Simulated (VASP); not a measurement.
# NaLiB2C2 (P-3m1) in VASP: single point with PBEsol

Aim: the single point of NaLiB2C2 with PBEsol.

All numbers are computed with VASP 6.6.1; they aren't measurements. Logs are shortened: lines on timing, memory, paths and dates and some standing lists are left out, and cuts for length are marked.

**1. The structure**

Symmetry: P-3m1, No. 164, trigonal system. Conventional cell: a = 2.772 Å, b = 2.772 Å, c = 7.623 Å, α = 90.00°, β = 90.00°, γ = 120.00°. Na (site symmetry -3m) is surrounded by 6 C at 2.63 Å and 6 B at 2.63 Å and 6 Na at 2.77 Å. Li (site symmetry -3m) is surrounded by 6 B at 2.35 Å and 6 C at 2.35 Å. B (site symmetry 3m) is surrounded by 3 C at 1.60 Å. Around C (site symmetry 3m) lie 3 B at 1.60 Å.

The cell comes from a database or a generator and needn't be the stable form of this composition.

**2. Single point, PBEsol**

Contents of INCAR:

```
PREC     = Accurate       # precision mode
ENCUT    = 520            # plane-wave cutoff, eV
EDIFF    = 1E-7           # SCF threshold, eV
ISMEAR   = 0              # smearing method
SIGMA    = 0.01           # smearing width, eV
LREAL    = F              # projectors in reciprocal space
LASPH    = T              # aspherical terms in the spheres
NELM     = 100            # most SCF steps
ALGO     = Fast           # electronic algorithm
ISIF     = 2              # what is computed and relaxed
LWAVE    = F              # write WAVECAR
LCHARG   = T              # write CHGCAR
GGA      = PS             # functional
LELF     = T              # ELF
LVHAR    = T            
NBANDS   = 21             # bands
```

Contents of KPOINTS:

```
Automatic mesh
0
Gamma
  12 12 4
```

Contents of POSCAR:

```
NaLiB2C2
1.0
    2.7723502568      0.0000000000      0.0000000000
   -1.3861751284      2.4009257506      0.0000000000
    0.0000000000      0.0000000000      7.6232902767
Na Li B C
1 1 2 2
Direct
    0.0000000000      0.0000000000      0.0000000000
    0.0000000000      0.0000000000      0.5000000000
    0.3333333333      0.6666666667      0.2737695098
    0.6666666667      0.3333333333      0.7262304902
    0.3333333333      0.6666666667      0.7265192590
    0.6666666667      0.3333333333      0.2734807410
```

Potentials or basis: VASP PAW PBE potentials, release 64 (Na_pv, Li_sv, B, C).

Started as:

```sh
$ cat potpaw_PBE.64/Na_pv/POTCAR potpaw_PBE.64/Li_sv/POTCAR potpaw_PBE.64/B/POTCAR potpaw_PBE.64/C/POTCAR > POTCAR
$ mpirun -np 1 vasp_std > vasp.out
```

OUTCAR:

```text
PREC = Accurate
   ENCUT = 520
   EDIFF = 1E-7
   ISMEAR = 0
   LREAL = F
   LASPH = T
   NELM = 100
   ISIF = 2
   GGA = PS

 ion  position               nearest neighbor table
   1  0.000  0.000  0.000-
   2  0.000  0.000  0.500-   3 2.35   4 2.35   4 2.35   3 2.35   4 2.35   3 2.35
   3  0.333  0.667  0.274-   6 1.60   6 1.60   6 1.60   2 2.35   2 2.35   2 2.35
   4  0.667  0.333  0.726-   5 1.60   5 1.60   5 1.60   2 2.35   2 2.35   2 2.35
   5  0.333  0.667  0.727-   4 1.60   4 1.60   4 1.60
   6  0.667  0.333  0.273-   3 1.60   3 1.60   3 1.60

  LATTYP: Found a hexagonal cell.
 ALAT       =     2.7723502568
 C/A-ratio  =     2.7497572711

  Lattice vectors:

 A1 = (   2.7723502568,   0.0000000000,   0.0000000000)
 A2 = (  -1.3861751284,   2.4009257506,   0.0000000000)
 A3 = (   0.0000000000,   0.0000000000,   7.6232902767)

Analysis of symmetry for initial positions (statically):
=====================================================================
 Subroutine PRICEL returns:
 Original cell was already a primitive cell.

 Routine SETGRP: Setting up the symmetry group for a
 hexagonal supercell.

 Subroutine GETGRP returns: Found 12 space group operations
 (whereof 12 operations were pure point group operations)
 out of a pool of 24 trial point group operations.

The static configuration has the point symmetry D_3d.

Analysis of symmetry for dynamics (positions and initial velocities):
=====================================================================
 Subroutine PRICEL returns:
 Original cell was already a primitive cell.

 Routine SETGRP: Setting up the symmetry group for a
 hexagonal supercell.

 Subroutine GETGRP returns: Found 12 space group operations
 (whereof 12 operations were pure point group operations)
 out of a pool of 24 trial point group operations.

The dynamic configuration has the point symmetry D_3d.

 Subroutine INISYM returns: Found 12 space group operations
 (whereof 12 operations are pure point group operations),
 and found     1 'primitive' translations

----------------------------------------------------------------------------------------

                                     Primitive cell

  volume of cell :      50.7422

  direct lattice vectors                    reciprocal lattice vectors
     2.772350257  0.000000000  0.000000000     0.360704784  0.208253004  0.000000000
    -1.386175128  2.400925751  0.000000000     0.000000000  0.416506008  0.000000000
     0.000000000  0.000000000  7.623290277     0.000000000  0.000000000  0.131176954

  length of vectors
     2.772350257  2.772350257  7.623290277     0.416506008  0.416506008  0.131176954

  position of ions in fractional coordinates (direct lattice)
     0.000000000  0.000000000  0.000000000
     0.000000000  0.000000000  0.500000000
     0.333333333  0.666666667  0.273769510
     0.666666667  0.333333333  0.726230490
     0.333333333  0.666666667  0.726519259
     0.666666667  0.333333333  0.273480741

  ion indices of the primitive-cell ions
   primitive index   ion index
                 1           1
                 2           2
                 3           3
                 4           4
                 5           5
                 6           6

----------------------------------------------------------------------------------------

 KPOINTS: Automatic mesh

Automatic generation of k-mesh.
 Grid dimensions read from file:
 generate k-points for:   12   12    4

 Generating k-lattice:

  Cartesian coordinates                     Fractional coordinates (reciprocal lattice)
     0.030058732  0.017354417  0.000000000     0.083333333  0.000000000  0.000000000
     0.000000000  0.034708834  0.000000000     0.000000000  0.083333333  0.000000000
     0.000000000  0.000000000  0.032794239     0.000000000  0.000000000  0.250000000

  Length of vectors
     0.034708834  0.034708834  0.032794239

  Shift w.r.t. Gamma in fractional coordinates (k-lattice)
     0.000000000  0.000000000  0.000000000

 Subroutine IBZKPT returns following result:
 ===========================================

 Found     69 irreducible k-points:

 Following reciprocal coordinates:
            Coordinates               Weight
  0.000000  0.000000  0.000000      1.000000
  0.083333 -0.000000  0.000000      6.000000
  0.166667  0.000000  0.000000      6.000000
  0.250000 -0.000000  0.000000      6.000000
  0.333333  0.000000  0.000000      6.000000
  0.416667 -0.000000  0.000000      6.000000
[... 16 lines left out ...]
  0.166667  0.000000  0.250000      6.000000
  0.000000  0.166667  0.250000      6.000000
 [... further k-points ...]
   k-points           NKPTS =     69   k-points in BZ     NKDIM =     69   number of bands    NBANDS=     21
   number of dos      NEDOS =    301   number of ions     NIONS =      6
   total plane-waves  NPLWV =  34560
   dimension x,y,z NGX =    24 NGY =   24 NGZ =   60
   dimension x,y,z NGXF=    48 NGYF=   48 NGZF=  120
   ions per type =               1   1   2   2
   NGX,Y,Z   is equivalent  to a cutoff of  14.39, 14.39, 13.08 a.u.
   NGXF,Y,Z  is equivalent  to a cutoff of  28.78, 28.78, 26.17 a.u.
 SYSTEM =  unknown system
   PREC   = accura    normal or accurate (medium, high low for compatibility)
   ISTART =      0    job   : 0-new  1-cont  2-samecut
   ICHARG =      2    charge: 1-file 2-atom 10-const
   ISPIN  =      1    spin polarized calculation?
   LNONCOLLINEAR =      F non collinear calculations
   LSORBIT =      F    spin-orbit coupling
   LASPH  =      T    aspherical Exc in radial PAW
   ENCUT  =  520.0 eV  38.22 Ry    6.18 a.u.   5.15  5.15 14.17*2*pi/ulx,y,z
   NELM   =    100;   NELMIN=  2; NELMDL= -5     # of ELM steps
   EDIFF  = 0.1E-06   stopping-criterion for ELM
   LREAL  =      F    real-space projection
   EDIFFG = 0.1E-05   stopping-criterion for IOM
   NSW    =      0    number of steps for IOM
   IBRION =     -1    ionic relax: 0-MD 1-quasi-New 2-CG
   NFREE  =      0    steps in history (QN), initial steepest desc. (CG)
   ISIF   =      2    stress and relaxation
   ISYM   =      2    0-nonsym 1-usesym 2-fastsym
   POTIM  = 0.5000    time-step for ionic-motion
   TEBEG  =    0.0;   TEEND  =   0.0 temperature during run
   PSTRESS=    0.0 pullay stress
   NELECT =      24.0000    total number of electrons
   NUPDOWN=      -1.0000    fix difference up-down
   EMIN   =  10.00;   EMAX   =-10.00  energy-range for DOS
   EFERMI =   0.00;   METHOD = LEGACY
   ISMEAR =     0;   SIGMA  =   0.01  broadening in eV -4-tet -1-fermi 0-gaus
   EFERMI_NEDOS =   21; number of points for ismear=-14 and -15
   IALGO  =     68    algorithm
   IMIX   =      4    mixing-type and parameters
     AMIX     =   0.40;   BMIX     =  1.00
     AMIX_MAG =   1.60;   BMIX_MAG =  1.00
  volume/ion in A,a.u.               =       8.46        57.07
  Fermi-wavevector in a.u.,A,eV,Ry     =   1.275525  2.410392 22.136173  1.626963
  Thomas-Fermi vector in A             =   2.408232
   LORBIT       =      0    0 simple, 1 ext, 2 COOP (PROOUT), +10 PAW based schemes
   GGA     = PS    functional components
   LHFCALC =     F    Hartree Fock is set to
   AEXX    =    0.0000 exact exchange contribution
   IVDW    =     0    specifies the selected vdW correction
   LEPSILON=     F    determine dielectric tensor
   LRPA    =     F    only Hartree local field effects (RPA)
 non-spin polarized calculation
 RMM-DIIS sequential band-by-band and
 Gauss-broadening in eV      SIGMA  =   0.01
  energy-cutoff  :      520.00
  volume of cell :       50.74
 maximum number of plane-waves:      1377
 NGX is ok and might be reduce to    24
   NGX = 11   NGY = 11   NGZ = 29

 number of electron      24.0000005 magnetization

 Free energy of the ion-electron system (eV)
  ---------------------------------------------------
  ext. energy  EPLUGINS =         0.00000000
  ---------------------------------------------------
  free energy    TOTEN  =       -37.96528237 eV

  energy without entropy =      -37.96528237  energy(sigma->0) =      -37.96528237

 E-fermi :   5.0931     XC(G=0): -10.9531

 val. band max:        4.9468379210   @ k =   0.0000   0.0000   0.0000
 cond. band min:       6.0510342302   @ k =   0.3333   0.2500   0.2500
 fundamental gap:      1.1041963092
 Fermi energy:         5.0931229684

 k-point     1 :       0.0000    0.0000    0.0000
  band No.  band energies     occupation
      1     -39.7661      2.00000
      2     -19.2663      2.00000
      3     -19.1517      2.00000
      4     -19.1517      2.00000
      5      -9.3543      2.00000
      6      -9.0183      2.00000
[... 13 lines left out ...]
     20      15.1169      0.00000
     21      15.9184      0.00000

 k-point     2 :       0.0833   -0.0000    0.0000
  band No.  band energies     occupation
      1     -39.7631      2.00000
      2     -19.2588      2.00000
      3     -19.1833      2.00000
      4     -19.1581      2.00000
      5      -9.2242      2.00000
      6      -8.8927      2.00000
[... 13 lines left out ...]
     20      14.6900      0.00000
     21      15.8359      0.00000

 k-point     3 :       0.1667    0.0000    0.0000
  band No.  band energies     occupation
      1     -39.7551      2.00000
      2     -19.2686      2.00000
      3     -19.2382      2.00000
      4     -19.1754      2.00000
      5      -8.8378      2.00000
      6      -8.5179      2.00000
[... 13 lines left out ...]
     20      15.5089      0.00000
     21      15.9035      0.00000
[... 457 lines left out ...]
 k-point    23 :       0.1667    0.0000    0.2500
  band No.  band energies     occupation
      1     -39.7551      2.00000
      2     -19.2686      2.00000
      3     -19.2382      2.00000
      4     -19.1754      2.00000
      5      -8.7954      2.00000
      6      -8.5674      2.00000
[... 13 lines left out ...]
     20      15.9200      0.00000
     21      16.5504      0.00000

 k-point    24 :       0.0000    0.1667    0.2500
  band No.  band energies     occupation
      1     -39.7551      2.00000
      2     -19.2686      2.00000
      3     -19.2382      2.00000
      4     -19.1754      2.00000
      5      -8.7934      2.00000
      6      -8.5697      2.00000
[... 13 lines left out ...]
     20      15.9189      0.00000
     21      16.4506      0.00000

 [... further k-points ...]

------------------------ aborting loop because EDIFF is reached ----------------------------------------

  FORCE on cell =-STRESS in cart. coord.  units (eV):
  Direction    XX          YY          ZZ          XY          YZ          ZX
  --------------------------------------------------------------------------------------
  -------------------------------------------------------------------------------------
  Total        0.1393181      0.1393181      0.0726479     -0.0000000      0.0000000      0.0000000
  in kB        4.3989484      4.3989484      2.2938466     -0.0000000      0.0000000      0.0000000
  external PRESSURE =       3.6972478 kB  Pullay stress =       0.0000000 kB

 VOLUME and BASIS-vectors are now :
 -----------------------------------------------------------------------------
  energy-cutoff  :      520.00
  volume of cell :       50.74
      direct lattice vectors                 reciprocal lattice vectors
     2.772350257  0.000000000  0.000000000     0.360704784  0.208253004  0.000000000
    -1.386175128  2.400925751  0.000000000     0.000000000  0.416506008  0.000000000
     0.000000000  0.000000000  7.623290277     0.000000000  0.000000000  0.131176954

 POSITION                                       TOTAL-FORCE (eV/Angst)
 -----------------------------------------------------------------------------------
      0.00000      0.00000      0.00000        -0.000000      0.000000      0.000000
      0.00000      0.00000      3.81165        -0.000000      0.000000      0.000000
     -0.00000      1.60062      2.08702         0.000000      0.000000     -0.000050
      1.38618      0.80031      5.53627        -0.000000      0.000000      0.000050
     -0.00000      1.60062      5.53847        -0.000000      0.000000     -0.003549
      1.38618      0.80031      2.08482         0.000000     -0.000000      0.003549
 -----------------------------------------------------------------------------------
    total drift:                               -0.000000      0.000000     -0.000000

  FREE ENERGIE OF THE ION-ELECTRON SYSTEM (eV)
  ---------------------------------------------------
  free  energy   TOTEN  =       -37.9652823742 eV

  energy  without entropy=      -37.9652823742  energy(sigma->0) =      -37.96528237
```

Run time: 3.9 min. Hardware: 1 thread of Intel Xeon Platinum 8259CL at 2.50GHz (Skylake/Cascade Lake), shared host; peak memory 0.22 GiB.

What came out:

* Free energy: -37.9653 eV
* Largest force: 0.004 eV/Å
* Band gap on the k mesh: 1.10 eV, indirect (least direct gap 1.49 eV)

Forces in eV/Å, atoms in the order of the input:
```
Na   0.000  0.000  0.000
Li   0.000  0.000  0.000
B    0.000  0.000  0.000
B    0.000  0.000  0.000
C    0.000  0.000 -0.004
C    0.000  0.000  0.004
```

Levels at points of the mesh, in eV from the valence-band top:
```
           k point  band 10  band 11  band 12  band 13  band 14  band 15
(0.00, 0.00, 0.00)    -0.08     0.00     0.00     1.68     8.28     8.57
(0.50, 0.00, 0.00)    -2.72    -2.64    -0.72     1.32     2.87     5.24
(0.00, 0.00, 0.50)    -0.06    -0.02    -0.02     2.94     5.86     8.53
(0.50, 0.00, 0.50)    -2.71    -2.36    -1.13     1.80     1.96     6.47
```

Caveat: the cutoff is under 1.25 times the usual one of these potentials, so pressure, stress and relaxed cells hold a basis-set (Pulay) error; the PAW data sets were made with another functional, which shifts forces and pressure a little. A k mesh can miss the band edges.
